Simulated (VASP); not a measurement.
# Dynamics of TbCo5 at finite temperature, part 2 of 4

Aim: follow TbCo5 in time and read averages from the run. The start is a cell from a database of measured crystal structures.

VASP 6.6.1; PBEsol, spin-polarised from a ferromagnetic start, 4f electrons in the core; plane waves and PAW (Tb_3, Co).

Still holding for the runs below: The data set Tb_3 holds the 4f electrons frozen in the core, so no f bands or f moments appear. The magnetic state follows from one typed start and may not be the lowest. The k-mesh is coarse for a metal.

So far. Step 2 (Relax the host): The run ended after 6 ionic steps, 0.202 eV below its first step, once forces and stress met EDIFFG = -0.02. The relaxed cell has a = 4.834, c = 3.889 Å (conventional setting).

### Step 3. Relax the host again, on a new basis

The volume changed by more than 5 %, so the plane waves of the start no longer fit; a second relaxation removes that error.

Contents of INCAR:

```
SYSTEM = TbCo5
PREC = Accurate
ENCUT = 350
EDIFF = 1E-06
NELM = 120
ISMEAR = 1
SIGMA = 0.15
LREAL = .FALSE.
ALGO = Normal
GGA = PS
NBANDS = 42
ISPIN = 2
MAGMOM = 0 2 2 2 2 2
LASPH = .TRUE.
LMAXMIX = 6
LORBIT = 11
LWAVE = .FALSE.
LCHARG = .FALSE.
KPAR = 4
IBRION = 2
NSW = 30
ISIF = 3
EDIFFG = -0.02
POTIM = 0.4
```

Contents of POSCAR:

```
TbCo5
1.0
    4.8343381331      0.0000000000      0.0000000000
   -2.4171690665      4.1866596337      0.0000000000
    0.0000000000      0.0000000000      3.8893602421
Tb Co
1 5
Direct
    0.0000000000      0.0000000000      0.0000000000
    0.0000000000      0.5000000000      0.5000000000
    0.5000000000      0.5000000000      0.5000000000
    0.5000000000      0.0000000000      0.5000000000
    0.6666666667      0.3333333333      0.0000000000
    0.3333333333      0.6666666667      0.0000000000
```

Contents of KPOINTS:

```
Automatic mesh
0
Gamma
6 6 6
0 0 0
```

Potentials, in the order of the species: Tb_3 and Co (PBE family, release 64).

Run with:

```bash
$ mpirun -np 4 vasp_std
```

The log of the run:

```text
[banner, memory and clock lines left out]
running    4 mpi-ranks, on    1 nodes
 distrk:  each k-point on    1 cores,    4 groups
 distr:  one band on    1 cores,    1 groups

 POSCAR found type information on POSCAR TbCo
 POSCAR found :  2 types and       6 ions
 [... a notice as in an earlier step ...]

 LDA part: xc-table for (Slater+PW92), standard interpolation
 POSCAR, INCAR and KPOINTS ok, starting setup
 FFT: planning ... GRIDC
 FFT: planning ... GRID_SOFT
 FFT: planning ... GRID
 WAVECAR not read
 entering main loop
       N       E                     dE             d eps       ncg     rms          rms(c)
DAV:   1     0.316374861426E+03    0.31637E+03   -0.17372E+04  4704   0.117E+03
DAV:   2    -0.295585985700E+02   -0.34593E+03   -0.32403E+03  4704   0.306E+02
DAV:   3    -0.524689205336E+02   -0.22910E+02   -0.20931E+02  5246   0.964E+01
DAV:   4    -0.529938568245E+02   -0.52494E+00   -0.52229E+00  5450   0.147E+01
DAV:   5    -0.530131925778E+02   -0.19336E-01   -0.19332E-01  6858   0.230E+00    0.555E+01
DAV:   6    -0.594295963708E+02   -0.64164E+01   -0.99479E+01  5402   0.130E+02    0.421E+01
DAV:   7    -0.584928233536E+02    0.93677E+00   -0.64007E+01  5488   0.148E+02    0.440E+01
DAV:   8    -0.442210922375E+02    0.14272E+02   -0.23231E+01  6176   0.758E+01    0.132E+01
DAV:   9    -0.443036503201E+02   -0.82558E-01   -0.34118E+00  5526   0.221E+01    0.126E+01
DAV:  10    -0.441528649237E+02    0.15079E+00   -0.11428E+00  5436   0.173E+01    0.663E+00
DAV:  11    -0.441945209313E+02   -0.41656E-01   -0.38059E-01  5798   0.731E+00    0.372E+00
DAV:  12    -0.442475827936E+02   -0.53062E-01   -0.51604E-02  5576   0.287E+00    0.275E+00
DAV:  13    -0.442629708001E+02   -0.15388E-01   -0.54707E-02  6450   0.361E+00    0.168E+00
DAV:  14    -0.442617834390E+02    0.11874E-02   -0.22636E-02  5122   0.142E+00    0.487E-01
DAV:  15    -0.442616241639E+02    0.15928E-03   -0.18281E-03  6368   0.343E-01    0.194E-01
DAV:  16    -0.442616846706E+02   -0.60507E-04   -0.23836E-04  6216   0.159E-01    0.160E-01
DAV:  17    -0.442615728581E+02    0.11181E-03   -0.22142E-04  6270   0.311E-01    0.908E-02
DAV:  18    -0.442616191571E+02   -0.46299E-04   -0.75332E-05  6022   0.132E-01    0.553E-02
DAV:  19    -0.442616187601E+02    0.39692E-06   -0.37122E-05  5996   0.130E-01    0.430E-02
DAV:  20    -0.442616137714E+02    0.49888E-05   -0.74235E-06  5236   0.592E-02    0.812E-03
DAV:  21    -0.442616142207E+02   -0.44939E-06   -0.14329E-06  2610   0.135E-02
   1 F= -.44261614E+02 E0= -.44259958E+02  d E =-.442616E+02  mag=     6.9429
 curvature:   0.00 expect dE= 0.000E+00 dE for cont linesearch  0.000E+00
 trial: gam= 0.00000 g(F)=  0.695E-47 g(S)=  0.593E-04 ort = 0.000E+00 (trialstep = 0.100E+01)
 search vector abs. value=  0.593E-04
 reached required accuracy - stopping structural energy minimisation
```

Wall time 59 s (4 MPI ranks of AMD EPYC 7R43, shared host); peak memory 0.74 GiB.

OUTCAR, selected parts (step 3):

```text
  LATTYP: Found a hexagonal cell.
 ALAT       =     4.8343381331
 C/A-ratio  =     0.8045279695

The static configuration has the point symmetry D_6h.

 Found     28 irreducible k-points:

   ENCUT  =  350.0 eV  25.72 Ry    5.07 a.u.   7.37  7.37  5.93*2*pi/ulx,y,z

   NELECT =      54.0000    total number of electrons

 E-fermi :   8.2703

 spin component 1
 k-point     1 :       0.0000    0.0000    0.0000
  band No.  band energies     occupation
    ...
     25       7.0120      1.00000
     26       7.0120      1.00000
     27       7.9701      1.00797
     28       7.9725      1.00839
     29       7.9725      1.00839
     30       9.4551     -0.00000
     31       9.6166     -0.00000
     32       9.6166     -0.00000
     33       9.9103     -0.00000
     34      10.4979     -0.00000
    ...

 k-point     2 :       0.1667   -0.0000    0.0000
  band No.  band energies     occupation
    ...
     26       6.9860      1.00000
     27       7.5573      1.00000
     28       7.6725      1.00000
     29       7.9732      1.00851
     30       8.1168      1.02736
     31       9.6066     -0.00000
     32       9.6276     -0.00000
     33      10.0773     -0.00000
     34      11.2002     -0.00000
     35      11.3329      0.00000
    ...

 k-point     3 :       0.3333   -0.0000    0.0000
  band No.  band energies     occupation
    ...
     26       6.9061      1.00000
     27       6.9103      1.00000
     28       7.0797      1.00000
     29       7.2647      1.00000
     30       7.9747      1.00879
     31       8.7261     -0.00007
     32       9.7650     -0.00000
     33      10.3127     -0.00000
     34      11.2389     -0.00000
     35      11.5334      0.00000
    ...

 k-point     4 :       0.5000   -0.0000    0.0000
  band No.  band energies     occupation
    ...
     26       6.8668      1.00000
     27       6.8800      1.00000
     28       6.8807      1.00000
     29       7.0192      1.00000
     30       7.9755      1.00894
     31       8.4184     -0.02379
     32       9.9187     -0.00000
     33      10.4170     -0.00000
     34      11.0960     -0.00000
     35      11.5134      0.00000
    ...

  Total       -0.0322478     -0.0322478     -0.0845284     -0.0000000      0.0000000      0.0000000
  in kB       -0.6563383     -0.6563383     -1.7204039     -0.0000000      0.0000000      0.0000000
  external PRESSURE =      -1.0110268 kB  Pullay stress =       0.0000000 kB

  energy-cutoff  :      350.00
  volume of cell :       78.72
      direct lattice vectors                 reciprocal lattice vectors
     4.834338133  0.000000000  0.000000000     0.206853549  0.119426952  0.000000000
    -2.417169067  4.186659634  0.000000000     0.000000000  0.238853904  0.000000000
     0.000000000  0.000000000  3.889360242     0.000000000  0.000000000  0.257111694

 POSITION                                       TOTAL-FORCE (eV/Angst)
 -----------------------------------------------------------------------------------
      0.00000      0.00000      0.00000         0.000000      0.000000      0.000000
     -1.20858      2.09333      1.94468         0.000000      0.000000      0.000000
      1.20858      2.09333      1.94468         0.000000      0.000000      0.000000
      2.41717      0.00000      1.94468         0.000000      0.000000      0.000000
      2.41717      1.39555      0.00000        -0.000000      0.000000      0.000000
     -0.00000      2.79111      0.00000         0.000000      0.000000      0.000000
 -----------------------------------------------------------------------------------
    total drift:                               -0.000000      0.000000      0.000000

  FREE ENERGIE OF THE ION-ELECTRON SYSTEM (eV)
  ---------------------------------------------------
  free  energy   TOTEN  =       -44.2616142207 eV

  energy  without entropy=      -44.2566461005  energy(sigma->0) =      -44.25995818

 total charge
# of ion       s       p       d       tot
------------------------------------------
    1        0.357   6.625   1.361   8.342
    2        0.537   0.521   7.260   8.317
    3        0.537   0.521   7.260   8.317
    4        0.537   0.521   7.260   8.317
    5        0.532   0.502   7.292   8.327
    6        0.532   0.502   7.292   8.327
--------------------------------------------------
tot          3.031   9.191  37.724  49.946

 magnetization (x)
# of ion       s       p       d       tot
------------------------------------------
    1       -0.020  -0.083  -0.227  -0.330
    2       -0.005  -0.034   1.521   1.482
    3       -0.005  -0.034   1.521   1.482
    4       -0.005  -0.034   1.521   1.482
    5        0.004  -0.038   1.492   1.457
    6        0.004  -0.038   1.492   1.457
--------------------------------------------------
tot         -0.028  -0.262   7.320   7.031

[... 4 parts as in an earlier step ...]

[... 11 further parts left out ...]
```

Little changed from the start: no atom moved by 0.005 Å and no cell edge by 0.1 %.

Numbers from this step:

* electronic cycles: 21
* free energy (TOTEN): -44.26 eV
* energy at zero smearing: -44.26 eV
* Fermi energy: 8.270 eV
* moment of the cell, from the last line of the log: 6.943 μB

The start already met the threshold, so nothing moved.

(Part 2 of 4 ends here.)

[Lines on the potential files, build, host, timing and source positions are cut from VASP's logs without a mark.]

[Logs are printed without paths, hosts, clocks, repeated set-up lines and the standing remarks that a program may print on its own settings, such as how far it seeks lower states.]

[Hosts, paths, dates, database ids (printed as entryN), source tags and the programs' standing remarks are cut or masked in the printed files.]

[Runs that stopped without an error message from VASP are left out.]
